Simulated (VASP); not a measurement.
Data:

```yaml
crystal:
  lattice:
    - [-0.01797, 3.59309, 3.59309]
    - [3.59309, -0.01797, 3.59309]
    - [3.57513, 3.57513, 0.00000]
  atoms:
    - { symbol: K, position: [0.00000, 0.00000, 0.00000] }
    - { symbol: I, position: [0.50000, 0.50000, 0.50000] }
```

Computed with PBE GGA, VASP's PBE PAW potentials (set 64) (plane waves; VASP). Run with 480 eV cut-off, 6×6×6 Γ-centred mesh, Gaussian smearing of 0.050 eV, potentials K_sv I.

Unless said otherwise, spin-orbit coupling is left out, though it shifts the bands of the heavy elements here.

### Question
What does the run give for the energy per atom (σ→0), band gap (on the k-mesh) with the smallest direct gap where there is one?

### Answer

| Quantity | Value |
|---|---|
| band gap (on the k-mesh) | 3.84 eV |
| smallest direct gap (on the k-mesh) | 3.84 eV |
| energy per atom (σ→0) | -2.782 eV/atom |

Only differences to runs with the same potentials and settings are physical.

The compound is KI in the rock salt structure. This cell was strained or had an atom moved on purpose.
